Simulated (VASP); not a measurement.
# Si (P6_3/mmc) in VASP: single point with r2SCAN+rVV10

Aim: the single point of Si with r2SCAN+rVV10.

All numbers are computed with VASP 6.6.1; they aren't measurements. Logs are shortened: lines on timing, memory, paths and dates and some standing lists are left out, and cuts for length are marked.

## Step 1: The cell of the first run

Symmetry: P6_3/mmc, No. 194, hexagonal system. The conventional cell has a = 3.834 Å, b = 3.834 Å, c = 12.604 Å, α = 90.00°, β = 90.00°, γ = 120.00°. Si (site symmetry 3m) has 4 Si at 2.35 Å within 3.1 Å. Within 3.1 Å of Si (site symmetry 3m) lie 4 Si at 2.35 to 2.37 Å.

## Step 2: Single point, r2SCAN+rVV10

File POSCAR:

```
Si
1.0
    3.8336160848      0.0000000000      0.0000000000
   -1.9168080424      3.3200089177      0.0000000000
    0.0000000000      0.0000000000     12.6042031963
Si
8
Direct
    0.0000000000      0.0000000000      0.0005712686
    0.3333333333      0.6666666667      0.2496906048
    0.0000000000      0.0000000000      0.5005712686
    0.6666666667      0.3333333333      0.7496906048
    0.0000000000      0.0000000000      0.1869287314
    0.3333333333      0.6666666667      0.4378093952
    0.0000000000      0.0000000000      0.6869287314
    0.6666666667      0.3333333333      0.9378093952
```

File INCAR.step1:

```
PREC     = Accurate       # precision mode
ENCUT    = 520            # plane-wave cutoff, eV
ISMEAR   = -1             # smearing method
SIGMA    = 0.03           # smearing width, eV
LREAL    = False          # projectors in reciprocal space
LASPH    = True           # aspherical terms in the spheres
NELM     = 80             # most SCF steps
NBANDS   = 26             # bands
GGA      = PE             # functional
ALGO     = Normal         # electronic algorithm
EDIFF    = 1E-4           # SCF threshold, eV
LWAVE    = True           # write WAVECAR
LCHARG   = False          # write CHGCAR
```

File INCAR.step2:

```
PREC     = Accurate       # precision mode
ENCUT    = 520            # plane-wave cutoff, eV
EDIFF    = 1E-6           # SCF threshold, eV
ISMEAR   = -1             # smearing method
SIGMA    = 0.03           # smearing width, eV
LREAL    = False          # projectors in reciprocal space
LASPH    = True           # aspherical terms in the spheres
NELM     = 80             # most SCF steps
ALGO     = Normal         # electronic algorithm
ISIF     = 2              # what is computed and relaxed
LWAVE    = False          # write WAVECAR
LCHARG   = True           # write CHGCAR
METAGGA  = R2SCAN         # meta-GGA
LMIXTAU  = True         
LUSE_VDW = True         
IVDW_NL  = 2            
BPARAM   = 11.95        
CPARAM   = 0.0093       
LELF     = True           # ELF
LVHAR    = True         
NBANDS   = 26             # bands
ISTART   = 1
```

File KPOINTS:

```
Automatic mesh
0
Gamma
  12 12 2
```

Potentials or basis: VASP PAW PBE potentials, release 64 (Si).

On the command line:

```bash
$ cat potpaw_PBE.64/Si/POTCAR > POTCAR
$ cp INCAR.step1 INCAR
$ mpirun -np 1 vasp_std > vasp.out
$ cp INCAR.step2 INCAR
$ mpirun -np 1 vasp_std > vasp.out
```

OUTCAR:

```text
PREC = Accurate
   ENCUT = 520
   EDIFF = 1E-6
   ISMEAR = -1
   LREAL = False
   LASPH = True
   NELM = 80
   ISIF = 2
   METAGGA = R2SCAN
   IVDW_NL = 2
   BPARAM = 11.95
   ISTART = 1

 ion  position               nearest neighbor table
   1  0.000  0.000  0.001-   5 2.35   8 2.35   8 2.35   8 2.35
   2  0.333  0.667  0.250-   5 2.35   5 2.35   5 2.35   6 2.37
   3  0.000  0.000  0.501-   7 2.35   6 2.35   6 2.35   6 2.35
   4  0.667  0.333  0.750-   7 2.35   7 2.35   7 2.35   8 2.37
   5  0.000  0.000  0.187-   1 2.35   2 2.35   2 2.35   2 2.35
   6  0.333  0.667  0.438-   3 2.35   3 2.35   3 2.35   2 2.37
   7  0.000  0.000  0.687-   3 2.35   4 2.35   4 2.35   4 2.35
   8  0.667  0.333  0.938-   1 2.35   1 2.35   1 2.35   4 2.37

  LATTYP: Found a hexagonal cell.
 ALAT       =     3.8336160848
 C/A-ratio  =     3.2878104947

  Lattice vectors:

 A1 = (   3.8336160848,   0.0000000000,   0.0000000000)
 A2 = (  -1.9168080424,   3.3200089177,   0.0000000000)
 A3 = (   0.0000000000,   0.0000000000,  12.6042031963)

Analysis of symmetry for initial positions (statically):
=====================================================================
 Subroutine PRICEL returns:
 Original cell was already a primitive cell.

 Routine SETGRP: Setting up the symmetry group for a
 hexagonal supercell.

 Subroutine GETGRP returns: Found 24 space group operations
 (whereof  6 operations were pure point group operations)
 out of a pool of 24 trial point group operations.

The static configuration has the point symmetry C_3v.
 The point group associated with its full space group is D_6h.

Analysis of symmetry for dynamics (positions and initial velocities):
=====================================================================
 Subroutine PRICEL returns:
 Original cell was already a primitive cell.

 Routine SETGRP: Setting up the symmetry group for a
 hexagonal supercell.

 Subroutine GETGRP returns: Found 24 space group operations
 (whereof  6 operations were pure point group operations)
 out of a pool of 24 trial point group operations.

The dynamic configuration has the point symmetry C_3v.
 The point group associated with its full space group is D_6h.

 Subroutine INISYM returns: Found 24 space group operations
 (whereof  6 operations are pure point group operations),
 and found     1 'primitive' translations

----------------------------------------------------------------------------------------

                                     Primitive cell

  volume of cell :     160.4218

  direct lattice vectors                    reciprocal lattice vectors
     3.833616085  0.000000000  0.000000000     0.260850325  0.150602005  0.000000000
    -1.916808042  3.320008918  0.000000000     0.000000000  0.301204010  0.000000000
     0.000000000  0.000000000 12.604203196     0.000000000  0.000000000  0.079338613

  length of vectors
     3.833616085  3.833616085 12.604203196     0.301204010  0.301204010  0.079338613

  position of ions in fractional coordinates (direct lattice)
     0.000000000  0.000000000  0.000571269
     0.333333333  0.666666667  0.249690605
     0.000000000  0.000000000  0.500571269
     0.666666667  0.333333333  0.749690605
     0.000000000  0.000000000  0.186928731
     0.333333333  0.666666667  0.437809395
     0.000000000  0.000000000  0.686928731
     0.666666667  0.333333333  0.937809395

  ion indices of the primitive-cell ions
   primitive index   ion index
                 1           1
                 2           2
                 3           3
                 4           4
                 5           5
                 6           6
                 7           7
                 8           8

----------------------------------------------------------------------------------------

 KPOINTS: Automatic mesh

Automatic generation of k-mesh.
 Grid dimensions read from file:
 generate k-points for:   12   12    2

 Generating k-lattice:

  Cartesian coordinates                     Fractional coordinates (reciprocal lattice)
     0.021737527  0.012550167  0.000000000     0.083333333  0.000000000  0.000000000
     0.000000000  0.025100334  0.000000000     0.000000000  0.083333333  0.000000000
     0.000000000  0.000000000  0.039669307     0.000000000  0.000000000  0.500000000

  Length of vectors
     0.025100334  0.025100334  0.039669307

  Shift w.r.t. Gamma in fractional coordinates (k-lattice)
     0.000000000  0.000000000  0.000000000

 Subroutine IBZKPT returns following result:
 ===========================================

 Found     38 irreducible k-points:

 Following reciprocal coordinates:
            Coordinates               Weight
  0.000000  0.000000  0.000000      1.000000
  0.083333  0.000000  0.000000      6.000000
  0.166667  0.000000  0.000000      6.000000
  0.250000  0.000000  0.000000      6.000000
  0.333333  0.000000  0.000000      6.000000
  0.416667  0.000000  0.000000      6.000000
[... 16 lines left out ...]
  0.250000  0.000000  0.500000      6.000000
  0.333333  0.000000  0.500000      6.000000
 [... further k-points ...]
   k-points           NKPTS =     38   k-points in BZ     NKDIM =     38   number of bands    NBANDS=     26
   number of dos      NEDOS =    301   number of ions     NIONS =      8
   total plane-waves  NPLWV =  86400
   dimension x,y,z NGX =    30 NGY =   30 NGZ =   96
   dimension x,y,z NGXF=    60 NGYF=   60 NGZF=  192
   ions per type =               8
   NGX,Y,Z   is equivalent  to a cutoff of  13.01, 13.01, 12.66 a.u.
   NGXF,Y,Z  is equivalent  to a cutoff of  26.02, 26.02, 25.32 a.u.
 SYSTEM =  unknown system
   PREC   = accura    normal or accurate (medium, high low for compatibility)
   ISTART =      1    job   : 0-new  1-cont  2-samecut
   ICHARG =      0    charge: 1-file 2-atom 10-const
   ISPIN  =      1    spin polarized calculation?
   LNONCOLLINEAR =      F non collinear calculations
   LSORBIT =      F    spin-orbit coupling
   LASPH  =      T    aspherical Exc in radial PAW
   ENCUT  =  520.0 eV  38.22 Ry    6.18 a.u.   7.13  7.13 23.44*2*pi/ulx,y,z
   NELM   =     80;   NELMIN=  2; NELMDL=  0     # of ELM steps
   EDIFF  = 0.1E-05   stopping-criterion for ELM
   LREAL  =      F    real-space projection
   EDIFFG = 0.1E-04   stopping-criterion for IOM
   NSW    =      0    number of steps for IOM
   IBRION =     -1    ionic relax: 0-MD 1-quasi-New 2-CG
   NFREE  =      0    steps in history (QN), initial steepest desc. (CG)
   ISIF   =      2    stress and relaxation
   ISYM   =      2    0-nonsym 1-usesym 2-fastsym
   POTIM  = 0.5000    time-step for ionic-motion
   TEBEG  =    0.0;   TEEND  =   0.0 temperature during run
   PSTRESS=    0.0 pullay stress
   NELECT =      32.0000    total number of electrons
   NUPDOWN=      -1.0000    fix difference up-down
   EMIN   =  10.00;   EMAX   =-10.00  energy-range for DOS
   EFERMI =   0.00;   METHOD = LEGACY
   ISMEAR =    -1;   SIGMA  =   0.03  broadening in eV -4-tet -1-fermi 0-gaus
   EFERMI_NEDOS =   21; number of points for ismear=-14 and -15
   IALGO  =     38    algorithm
   IMIX   =      4    mixing-type and parameters
     AMIX     =   0.40;   BMIX     =  1.00
     AMIX_MAG =   1.60;   BMIX_MAG =  1.00
  volume/ion in A,a.u.               =      20.05       135.32
  Fermi-wavevector in a.u.,A,eV,Ry     =   0.956541  1.807601 12.448940  0.914971
  Thomas-Fermi vector in A             =   2.085479
   LORBIT       =      0    0 simple, 1 ext, 2 COOP (PROOUT), +10 PAW based schemes
   METAGGA = R2SCAN    functional components
   LHFCALC =     F    Hartree Fock is set to
   AEXX    =    0.0000 exact exchange contribution
   IVDW_NL    =     2    kernel type
   BPARAM     =11.9500
   IVDW    =     0    specifies the selected vdW correction
   LEPSILON=     F    determine dielectric tensor
   LRPA    =     F    only Hartree local field effects (RPA)
 non-spin polarized calculation
  energy-cutoff  :      520.00
  volume of cell :      160.42
 maximum number of plane-waves:      4395
 NGX is ok and might be reduce to    30
   NGX = 15   NGY = 15   NGZ = 47

 number of electron      32.0000000 magnetization

 Free energy of the ion-electron system (eV)
  ---------------------------------------------------
  ext. energy  EPLUGINS =         0.00000000
  ---------------------------------------------------
  free energy    TOTEN  =       -69.58327311 eV

  energy without entropy =      -69.58327301  energy(sigma->0) =      -69.58327306

 E-fermi :   6.1945     XC(G=0):  -9.8868

 val. band max:        5.8451302516   @ k =   0.0000   0.0000   0.0000
 cond. band min:       6.5787247225   @ k =   0.5000   0.0000   0.0000
 fundamental gap:      0.7335944710
 Fermi energy:         6.1944649060

 k-point     1 :       0.0000    0.0000    0.0000
  band No.  band energies     occupation
      1      -6.8146      2.00000
      2      -5.9866      2.00000
      3      -5.9692      2.00000
      4      -4.3815      2.00000
      5      -1.5654      2.00000
      6       1.5912      2.00000
[... 18 lines left out ...]
     25       9.7095      0.00000
     26       9.7096      0.00000

 k-point     2 :       0.0833    0.0000    0.0000
  band No.  band energies     occupation
      1      -6.7292      2.00000
      2      -5.9019      2.00000
      3      -5.8850      2.00000
      4      -4.2950      2.00000
      5      -1.5202      2.00000
      6       1.5985      2.00000
[... 18 lines left out ...]
     25       9.4756      0.00000
     26       9.8887      0.00000

 k-point     3 :       0.1667    0.0000    0.0000
  band No.  band energies     occupation
      1      -6.4751      2.00000
      2      -5.6500      2.00000
      3      -5.6351      2.00000
      4      -4.0376      2.00000
      5      -1.4129      2.00000
      6       1.5080      2.00000
[... 572 lines left out ...]
 k-point    23 :       0.2500    0.0000    0.5000
  band No.  band energies     occupation
      1      -5.8494      2.00000
      2      -5.8494      2.00000
      3      -4.3059      2.00000
      4      -4.3059      2.00000
      5      -0.4590      2.00000
      6      -0.4590      2.00000
[... 18 lines left out ...]
     25      10.8211      0.00000
     26      10.8211      0.00000

 k-point    24 :       0.3333    0.0000    0.5000
  band No.  band energies     occupation
      1      -5.2969      2.00000
      2      -5.2969      2.00000
      3      -3.7854      2.00000
      4      -3.7854      2.00000
      5      -1.0046      2.00000
      6      -1.0046      2.00000
[... 18 lines left out ...]
     25      10.2194      0.00000
     26      10.2194      0.00000

 [... further k-points ...]
[... 5 lines left out ...]
  --------------------------------------------------------------------------------------
  -------------------------------------------------------------------------------------
  Total       -0.2112079     -0.2112079     -0.2037514      0.0000000      0.0000000      0.0000000
  in kB       -2.1093924     -2.1093924     -2.0349224      0.0000000      0.0000000      0.0000000
  external PRESSURE =      -2.0845691 kB  Pullay stress =       0.0000000 kB

 VOLUME and BASIS-vectors are now :
 -----------------------------------------------------------------------------
  energy-cutoff  :      520.00
  volume of cell :      160.42
      direct lattice vectors                 reciprocal lattice vectors
     3.833616085  0.000000000  0.000000000     0.260850325  0.150602005  0.000000000
    -1.916808042  3.320008918  0.000000000     0.000000000  0.301204010  0.000000000
     0.000000000  0.000000000 12.604203196     0.000000000  0.000000000  0.079338613

 POSITION                                       TOTAL-FORCE (eV/Angst)
 -----------------------------------------------------------------------------------
      0.00000      0.00000      0.00720         0.000000     -0.000000     -0.002665
     -0.00000      2.21334      3.14715         0.000000      0.000000     -0.002436
      0.00000      0.00000      6.30930        -0.000000      0.000000     -0.002665
      1.91681      1.10667      9.44925        -0.000000     -0.000000     -0.002436
      0.00000      0.00000      2.35609        -0.000000     -0.000000      0.002665
     -0.00000      2.21334      5.51824         0.000000      0.000000      0.002436
      0.00000      0.00000      8.65819         0.000000     -0.000000      0.002665
      1.91681      1.10667     11.82034        -0.000000      0.000000      0.002436
 -----------------------------------------------------------------------------------
    total drift:                                0.000000      0.000000     -0.000000

  FREE ENERGIE OF THE ION-ELECTRON SYSTEM (eV)
  ---------------------------------------------------
  free  energy   TOTEN  =       -69.5832731125 eV

  energy  without entropy=      -69.5832730090  energy(sigma->0) =      -69.58327306
```

It took 6 min on 1 thread of AMD EPYC 9R45 (Zen 5), shared host; peak memory 0.63 GiB.

What came out:

```
Free energy            : -69.5833 eV
Pressure               : -0.2 GPa
Band gap on the k mesh : 0.73 eV, indirect (least direct gap 1.62 eV)
```

Forces on the atoms (eV/Å):
```
Si   0.000  0.000 -0.003
Si   0.000  0.000 -0.002
Si   0.000  0.000 -0.003
Si   0.000  0.000 -0.002
Si   0.000  0.000  0.003
Si   0.000  0.000  0.002
Si   0.000  0.000  0.003
Si   0.000  0.000  0.002
```

Caveat: the PAW data sets were made with another functional, which shifts forces and pressure a little.
